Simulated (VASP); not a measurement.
Given:

```yaml
crystal:
  lattice:
    - [3.80402, 0.00000, 0.00000]
    - [0.00000, 3.80402, 0.00000]
    - [0.00000, 0.00000, 3.80402]
  atoms:
    - { symbol: Pr, position: [0.50000, 0.50000, 0.50000] }
    - { symbol: Cd, position: [0.00000, 0.00000, 0.00000] }
```

Level of theory: PBEsol GGA with spin-orbit coupling, VASP's PBE PAW potentials (set 64) (plane waves; VASP). Settings: 400 eV cut-off, 9×9×9 Γ-centred mesh, Gaussian smearing of 0.050 eV, potentials Pr_3 Cd.

The 4f electrons are frozen in the core of the lanthanide potential, so 4f levels and their magnetism are missing.

**Question.** The job: PrCd (space group Pm-3m), 2 atoms, PBEsol+SOC, static run with bands along six high-symmetry lines (8 k-points each) after it, 400 eV, 9×9×9 Γ-centred mesh. Roughly how much core time does it take on a busy server core?

**Answer.** About 90 core-seconds (one run on a shared machine, a rough figure). It had 35 irreducible k-points, 30 bands, up to 2042 plane waves and 13 electronic steps.

The structure comes from a computed database's PrCd entry (Pm-3m); how it stands against other phases isn't given here. It was relaxed first, which changed the volume by -5 %.
